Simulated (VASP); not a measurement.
Given:

```
KNbO3
1.0
    3.96936     0.00000     0.00000
    0.00000     2.85580     2.86891
    0.00000    -2.85580     2.86891
K Nb O
1 1 3
Cartesian
  1.98468   0.00000   2.93937
  0.00000   0.00000   5.72527
  0.00000   1.44726   1.61842
  0.00000  -1.44726   1.61842
  1.98468   0.00000   0.19389
```

These are r2SCAN meta-GGA, VASP's PBE PAW potentials (set 64) (plane waves; VASP) values and carry that method's errors. Run with 520 eV cut-off, 6×6×6 Γ-centred mesh, tetrahedra with Blöchl corrections, potentials K_sv Nb_sv O.

Task: Predict the energy per atom (σ→0), band gap (over mesh and band path) with the smallest direct gap where there is one.

Result: 
```json
{
 "band gap (over mesh and band path)": "2.46 eV",
 "smallest direct gap (over mesh and band path)": "3.36 eV",
 "energy per atom (σ→0)": "-12.558 eV/atom"
}
```

Total energies compare only between runs with the same potentials, cut-off and functional.

The structure comes from a computed database's KNbO3 entry (Amm2); how it stands against other phases isn't given here. It was relaxed first.
